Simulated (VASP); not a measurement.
# Si2B2Cl (a cell with a defect) in VASP: a series of runs

One crystal, Si2B2Cl (a cell with a defect), is run at these levels: PBE; tasks: single point, molecular dynamics.

All numbers are computed with VASP 6.6.1; they aren't measurements. Logs are shortened: lines on timing, memory, paths and dates and some standing lists are left out, and cuts for length are marked.

### 1 The structure

The cell holds a defect, 5 atoms: a = 3.942 Å, b = 3.878 Å, c = 5.423 Å, α = 85.17°, β = 92.88°, γ = 86.90°.

The cell was built by a generator and needn't be a form met in nature.

### 2 Single point, PBE

File INCAR:

```
ALGO = Fast
EDIFF = 1E-6
ENCUT = 520
GGA = PE
ISIF = 2
ISMEAR = 0
LASPH = True
LCHARG = False
LREAL = False
LWAVE = False
NBANDS = 18
NELM = 100
PREC = Accurate
SIGMA = 0.1
```

File KPOINTS:

```
k-points
0
Gamma
  4 4 3
```

File POSCAR:

```
Si2B2Cl
1.0
   -2.7089680000     -0.1000930000      2.8614160000
    2.6621470000      0.1641010000      2.8145950000
    0.2641940000      5.4162570000      0.0640080000
Si B Cl
2 2 1
Direct
    0.9145228943      0.9315885204      0.0891945734
    0.5614504230      0.5379203203      0.3861225556
    0.8601968729      0.9771380548      0.4010751989
    0.5210724045      0.5361075235      1.0768580441
    0.1493711743      0.4035420023      0.7787406253
```

Potentials or basis: VASP PAW PBE potentials, release 64 (Si, B, Cl).

Launch:

```sh
$ cat potpaw_PBE.64/Si/POTCAR potpaw_PBE.64/B/POTCAR potpaw_PBE.64/Cl/POTCAR > POTCAR
$ mpirun -np 1 vasp_std > vasp.out
```

OUTCAR:

```text
EDIFF = 1E-6
   ENCUT = 520
   GGA = PE
   ISIF = 2
   ISMEAR = 0
   LASPH = True
   LREAL = False
   NELM = 100
   PREC = Accurate

 ion  position               nearest neighbor table
   1  0.915  0.932  0.089-   3 1.74   4 2.24   5 2.62   2 2.63   5 2.90
   2  0.561  0.538  0.386-   4 1.68   3 2.13   3 2.41   1 2.63   5 2.77
   3  0.860  0.977  0.401-   1 1.74   2 2.13   2 2.41
   4  0.521  0.536  0.077-   2 1.68   5 2.24   1 2.24
   5  0.149  0.404  0.779-   4 2.24   1 2.62   2 2.77   1 2.90

  LATTYP: Found a triclinic cell.
 ALAT       =     3.8776153499
 B/A-ratio  =     1.4639319477
 C/A-ratio  =     2.0635189508
 COS(alpha) =     0.0043437209
 COS(beta)  =     0.5151201206
 COS(gamma) =     0.7206008658

  Lattice vectors:

 A1 = (  -2.6621470000,  -0.1641010000,  -2.8145950000)
 A2 = (   0.0468210000,  -0.0640080000,  -5.6760110000)
 A3 = (  -5.6353090000,  -5.6804510000,  -0.0171870000)

Analysis of symmetry for initial positions (statically):
=====================================================================
 Subroutine PRICEL returns:
 Original cell was already a primitive cell.

 Routine SETGRP: Setting up the symmetry group for a
 triclinic supercell.

 Subroutine GETGRP returns: Found  1 space group operations
 (whereof  1 operations were pure point group operations)
 out of a pool of  2 trial point group operations.

The static configuration has the point symmetry C_1 .

Analysis of symmetry for dynamics (positions and initial velocities):
=====================================================================
 Subroutine PRICEL returns:
 Original cell was already a primitive cell.

 Routine SETGRP: Setting up the symmetry group for a
 triclinic supercell.

 Subroutine GETGRP returns: Found  1 space group operations
 (whereof  1 operations were pure point group operations)
 out of a pool of  2 trial point group operations.

The dynamic configuration has the point symmetry C_1 .

 Subroutine INISYM returns: Found  1 space group operations
 (whereof  1 operations are pure point group operations),
 and found     1 'primitive' translations

----------------------------------------------------------------------------------------

                                     Primitive cell

  volume of cell :      82.3456

  direct lattice vectors                    reciprocal lattice vectors
    -2.708968000 -0.100093000  2.861416000    -0.185001668  0.006960914  0.174575504
     2.662147000  0.164101000  2.814595000     0.188286667 -0.011286153  0.177860503
     0.264194000  5.416257000  0.064008000    -0.009123534  0.185099933 -0.002162619

  length of vectors
     3.941602182  3.877615350  5.423074348     0.254461545  0.259255867  0.185337263

  position of ions in fractional coordinates (direct lattice)
     0.914522894  0.931588520  0.089194573
     0.561450423  0.537920320  0.386122556
     0.860196873  0.977138055  0.401075199
     0.521072405  0.536107524  0.076858044
     0.149371174  0.403542002  0.778740625

  ion indices of the primitive-cell ions
   primitive index   ion index
                 1           1
                 2           2
                 3           3
                 4           4
                 5           5

----------------------------------------------------------------------------------------

 KPOINTS: k-points

Automatic generation of k-mesh.
 Grid dimensions read from file:
 generate k-points for:    4    4    3

 Generating k-lattice:

  Cartesian coordinates                     Fractional coordinates (reciprocal lattice)
    -0.046250417  0.001740229  0.043643876     0.250000000 -0.000000000 -0.000000000
     0.047071667 -0.002821538  0.044465126     0.000000000  0.250000000  0.000000000
    -0.003041178  0.061699978 -0.000720873    -0.000000000  0.000000000  0.333333333

  Length of vectors
     0.063615386  0.064813967  0.061779088

  Shift w.r.t. Gamma in fractional coordinates (k-lattice)
     0.000000000  0.000000000  0.000000000

 Subroutine IBZKPT returns following result:
 ===========================================

 Found     26 irreducible k-points:

 Following reciprocal coordinates:
            Coordinates               Weight
  0.000000  0.000000  0.000000      1.000000
  0.250000  0.000000  0.000000      2.000000
  0.500000  0.000000  0.000000      1.000000
 -0.000000  0.250000  0.000000      2.000000
  0.250000  0.250000  0.000000      2.000000
  0.500000  0.250000  0.000000      2.000000
[... 16 lines left out ...]
  0.000000 -0.250000  0.333333      2.000000
  0.250000 -0.250000  0.333333      2.000000
 [... further k-points ...]
   k-points           NKPTS =     26   k-points in BZ     NKDIM =     26   number of bands    NBANDS=     18
   number of dos      NEDOS =    301   number of ions     NIONS =      5
   total plane-waves  NPLWV =  36000
   dimension x,y,z NGX =    30 NGY =   30 NGZ =   40
   dimension x,y,z NGXF=    60 NGYF=   60 NGZF=   80
   ions per type =               2   2   1
   NGX,Y,Z   is equivalent  to a cutoff of  12.65, 12.86, 12.26 a.u.
   NGXF,Y,Z  is equivalent  to a cutoff of  25.31, 25.72, 24.52 a.u.
 SYSTEM =  unknown system
   PREC   = accura    normal or accurate (medium, high low for compatibility)
   ISTART =      0    job   : 0-new  1-cont  2-samecut
   ICHARG =      2    charge: 1-file 2-atom 10-const
   ISPIN  =      1    spin polarized calculation?
   LNONCOLLINEAR =      F non collinear calculations
   LSORBIT =      F    spin-orbit coupling
   LASPH  =      T    aspherical Exc in radial PAW
   ENCUT  =  520.0 eV  38.22 Ry    6.18 a.u.   7.33  7.21 10.08*2*pi/ulx,y,z
   NELM   =    100;   NELMIN=  2; NELMDL= -5     # of ELM steps
   EDIFF  = 0.1E-05   stopping-criterion for ELM
   LREAL  =      F    real-space projection
   EDIFFG = 0.1E-04   stopping-criterion for IOM
   NSW    =      0    number of steps for IOM
   IBRION =     -1    ionic relax: 0-MD 1-quasi-New 2-CG
   NFREE  =      0    steps in history (QN), initial steepest desc. (CG)
   ISIF   =      2    stress and relaxation
   ISYM   =      2    0-nonsym 1-usesym 2-fastsym
   POTIM  = 0.5000    time-step for ionic-motion
   TEBEG  =    0.0;   TEEND  =   0.0 temperature during run
   PSTRESS=    0.0 pullay stress
   NELECT =      21.0000    total number of electrons
   NUPDOWN=      -1.0000    fix difference up-down
   EMIN   =  10.00;   EMAX   =-10.00  energy-range for DOS
   EFERMI =   0.00;   METHOD = LEGACY
   ISMEAR =     0;   SIGMA  =   0.10  broadening in eV -4-tet -1-fermi 0-gaus
   EFERMI_NEDOS =   21; number of points for ismear=-14 and -15
   IALGO  =     68    algorithm
   IMIX   =      4    mixing-type and parameters
     AMIX     =   0.40;   BMIX     =  1.00
     AMIX_MAG =   1.60;   BMIX_MAG =  1.00
  volume/ion in A,a.u.               =      16.47       111.14
  Fermi-wavevector in a.u.,A,eV,Ry     =   1.038169  1.961854 14.664277  1.077794
  Thomas-Fermi vector in A             =   2.172640
   LORBIT       =      0    0 simple, 1 ext, 2 COOP (PROOUT), +10 PAW based schemes
   GGA     = PE    functional components
   LHFCALC =     F    Hartree Fock is set to
   AEXX    =    0.0000 exact exchange contribution
   IVDW    =     0    specifies the selected vdW correction
   LEPSILON=     F    determine dielectric tensor
   LRPA    =     F    only Hartree local field effects (RPA)
 non-spin polarized calculation
 RMM-DIIS sequential band-by-band and
 Gauss-broadening in eV      SIGMA  =   0.10
  energy-cutoff  :      520.00
  volume of cell :       82.35
 maximum number of plane-waves:      2229
 NGX is ok and might be reduce to    30
   NGX = 15   NGY = 15   NGZ = 21

 number of electron      21.0000000 magnetization

 Free energy of the ion-electron system (eV)
  ---------------------------------------------------
  ext. energy  EPLUGINS =         0.00000000
  ---------------------------------------------------
  free energy    TOTEN  =       -19.10991508 eV

  energy without entropy =      -19.09735543  energy(sigma->0) =      -19.10363525

 E-fermi :   4.8265     XC(G=0):  -9.6346

 val. band max:        4.7961513158   @ k =  -0.2500   0.2500  -0.0000
 cond. band min:       4.8440334104   @ k =   0.5000   0.2500   0.3333
 fundamental gap:      0.0478820946
 Fermi energy:         4.8264903410

 k-point     1 :       0.0000    0.0000    0.0000
  band No.  band energies     occupation
      1     -12.0827      2.00000
      2      -7.1058      2.00000
      3      -2.9990      2.00000
      4      -1.4651      2.00000
      5       0.0297      2.00000
      6       0.2541      2.00000
[... 10 lines left out ...]
     17      10.3236      0.00000
     18      11.2354      0.00000

 k-point     2 :       0.2500    0.0000    0.0000
  band No.  band energies     occupation
      1     -11.9820      2.00000
      2      -6.9080      2.00000
      3      -2.7344      2.00000
      4      -2.2682      2.00000
      5      -0.6912      2.00000
      6       0.2198      2.00000
[... 10 lines left out ...]
     17      10.0436      0.00000
     18      10.8098      0.00000

 k-point     3 :       0.5000    0.0000    0.0000
  band No.  band energies     occupation
      1     -11.8752      2.00000
      2      -6.6744      2.00000
      3      -3.2838      2.00000
      4      -1.6157      2.00000
      5      -1.4254      2.00000
      6      -0.4874      2.00000
[... 10 lines left out ...]
     17       9.9189      0.00000
     18      11.5493      0.00000

 k-point     4 :      -0.0000    0.2500    0.0000
  band No.  band energies     occupation
      1     -11.9813      2.00000
      2      -6.7630      2.00000
      3      -2.8367      2.00000
      4      -2.6267      2.00000
      5      -0.6261      2.00000
      6       0.0704      2.00000
[... 10 lines left out ...]
     17      10.0457      0.00000
     18      11.4715      0.00000

 k-point     5 :       0.2500    0.2500    0.0000
  band No.  band energies     occupation
      1     -11.8929      2.00000
      2      -6.5739      2.00000
      3      -2.8801      2.00000
      4      -2.1382      2.00000
      5      -1.1387      2.00000
      6      -0.5415      2.00000
[... 10 lines left out ...]
     17      11.4764      0.00000
     18      11.7998      0.00000

 k-point     6 :       0.5000    0.2500    0.0000
  band No.  band energies     occupation
      1     -11.7958      2.00000
      2      -6.2380      2.00000
      3      -3.5548      2.00000
      4      -1.4155      2.00000
      5      -1.2768      2.00000
      6      -0.4724      2.00000
[... 10 lines left out ...]
     17      11.2633      0.00000
     18      12.2224      0.00000

 k-point     7 :      -0.2500    0.2500   -0.0000
  band No.  band energies     occupation
      1     -11.8890      2.00000
      2      -6.4804      2.00000
      3      -3.3492      2.00000
      4      -2.1563      2.00000
      5      -0.6883      2.00000
      6      -0.3114      2.00000
[... 10 lines left out ...]
     17      10.5755      0.00000
     18      10.9076      0.00000

 k-point     8 :      -0.0000    0.5000    0.0000
  band No.  band energies     occupation
      1     -11.8743      2.00000
      2      -6.2172      2.00000
      3      -4.0995      2.00000
      4      -2.1224      2.00000
      5      -1.1354      2.00000
      6       0.0861      2.00000
[... 10 lines left out ...]
     17      10.7284      0.00000
     18      12.5439      0.00000
[... 229 lines left out ...]
     17      10.2393      0.00000
     18      11.1377      0.00000

 k-point    20 :       0.2500    0.5000    0.3333
  band No.  band energies     occupation
      1     -11.7806      2.00000
      2      -5.8801      2.00000
      3      -4.2052      2.00000
      4      -1.9819      2.00000
      5      -1.2558      2.00000
      6      -0.8440      2.00000
[... 10 lines left out ...]
     17      11.0776      0.00000
     18      11.9159      0.00000

 k-point    21 :       0.5000    0.5000    0.3333
  band No.  band energies     occupation
      1     -11.7042      2.00000
      2      -5.3297      2.00000
      3      -4.2045      2.00000
      4      -1.9759      2.00000
      5      -1.6585      2.00000
      6      -1.4070      2.00000
[... 10 lines left out ...]
     17      11.7570      0.00000
     18      12.5444      0.00000

 k-point    22 :      -0.2500    0.5000    0.3333
  band No.  band energies     occupation
      1     -11.7820      2.00000
      2      -5.8543      2.00000
      3      -4.1832      2.00000
      4      -2.2376      2.00000
      5      -1.3507      2.00000
      6      -0.5472      2.00000
[... 10 lines left out ...]
     17      11.3935      0.00000
     18      11.7151      0.00000

 k-point    23 :       0.0000   -0.2500    0.3333
  band No.  band energies     occupation
      1     -11.9477      2.00000
      2      -6.9901      2.00000
      3      -2.9948      2.00000
      4      -1.6551      2.00000
      5      -0.8412      2.00000
      6      -0.1240      2.00000
[... 10 lines left out ...]
     17       9.8875      0.00000
     18      10.5443      0.00000

 k-point    24 :       0.2500   -0.2500    0.3333
  band No.  band energies     occupation
      1     -11.8644      2.00000
      2      -6.6067      2.00000
      3      -3.2520      2.00000
      4      -1.8843      2.00000
      5      -1.3000      2.00000
      6      -0.8291      2.00000
[... 10 lines left out ...]
     17      10.4686      0.00000
     18      11.0290      0.00000

 [... further k-points ...]

------------------------ aborting loop because EDIFF is reached ----------------------------------------

  FORCE on cell =-STRESS in cart. coord.  units (eV):
  Direction    XX          YY          ZZ          XY          YZ          ZX
  --------------------------------------------------------------------------------------
  -------------------------------------------------------------------------------------
  Total       -4.1881416     21.5277282     -5.6098137      3.0398739     -1.3544467     -0.8088399
  in kB      -81.4876405    418.8597135   -109.1487655     59.1460796    -26.3531363    -15.7373983
  external PRESSURE =      76.0744359 kB  Pullay stress =       0.0000000 kB

 VOLUME and BASIS-vectors are now :
 -----------------------------------------------------------------------------
  energy-cutoff  :      520.00
  volume of cell :       82.35
      direct lattice vectors                 reciprocal lattice vectors
    -2.708968000 -0.100093000  2.861416000    -0.185001668  0.006960914  0.174575504
     2.662147000  0.164101000  2.814595000     0.188286667 -0.011286153  0.177860503
     0.264194000  5.416257000  0.064008000    -0.009123534  0.185099933 -0.002162619

 POSITION                                       TOTAL-FORCE (eV/Angst)
 -----------------------------------------------------------------------------------
      0.02618      0.54444      5.24458        -0.953715     -4.467443     -0.971992
      0.01308      2.12341      3.14529        -1.065967      7.014948      0.675578
      0.37700      2.24658      5.23730         2.481933      4.787908     -0.353657
      0.03593      0.45210      3.00485         1.035374     -7.752316     -0.544832
      0.87539      4.26913      1.61307        -1.497626      0.416903      1.194902
 -----------------------------------------------------------------------------------
    total drift:                               -0.000063     -0.000117     -0.000093

  FREE ENERGIE OF THE ION-ELECTRON SYSTEM (eV)
  ---------------------------------------------------
  free  energy   TOTEN  =       -19.1099150794 eV

  energy  without entropy=      -19.0973554252  energy(sigma->0) =      -19.10363525
```

Wall time 17 s (1 thread of Intel Xeon 6975P-C (Granite Rapids), shared host); peak memory 0.19 GiB.

What came out:

- Free energy: -19.1099 eV
- Pressure: 7.6 GPa
- Largest force: 7.840 eV/Å
- Band gap on the k mesh: none (metal or under the smearing width)

Forces in eV/Å, atoms in the order of the input:
```
Si  -0.954 -4.467 -0.972
Si  -1.066  7.015  0.676
B    2.482  4.788 -0.354
B    1.035 -7.752 -0.545
Cl  -1.498  0.417  1.195
```

Stress tensor (GPa, compression positive):
```
 -8.15   5.91  -1.57
  5.91  41.89  -2.64
 -1.57  -2.64 -10.91
```

Caveat: the k mesh is coarse (spacing up to 0.41 Å⁻¹), so the values aren't converged; an odd number of electrons without spin polarisation forces a metal; a magnetic or distorted state may lie lower.

(Continued in part 2 of 3.)
